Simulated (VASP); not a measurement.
A cell of MgSe (rock salt) near equilibrium:

```
CELL_PARAMETERS angstrom
      0.00000     2.72382     2.72382
      2.72382     0.00000     2.72382
      2.72382     2.72382     0.00000
ATOMIC_POSITIONS crystal
  Mg 0.00000 0.00000 0.00000
  Se 0.50000 0.50000 0.50000
```

The numbers are results of PBEsol GGA, VASP's PBE PAW potentials (set 64) (plane waves; VASP), not measurements.

```csv
run,ΔE (meV/atom),σxx,σyy,σzz,"largest shear component, with its sign (GPa)",largest force (eV/Å),gap (eV)
as it is,0.0,0.02,0.02,0.02,0.00,0.000,1.76
after one change,5.0,2.70,1.08,2.70,0.00,0.000,1.74
```
Stress is in GPa, positive when the cell is compressed; gaps are those on the k-mesh, and 0.00 means metallic.

Q: Name the change that produced these shifts.
A) biaxial strain of +1.5 % in the xz plane
B) shear strain γ_xy = -1.0 %
C) isotropic strain of +1.5 %
D) biaxial strain of -1.5 % in the xz plane

A: D, biaxial strain of -1.5 % in the xz plane

The compound is MgSe in the rock salt structure.
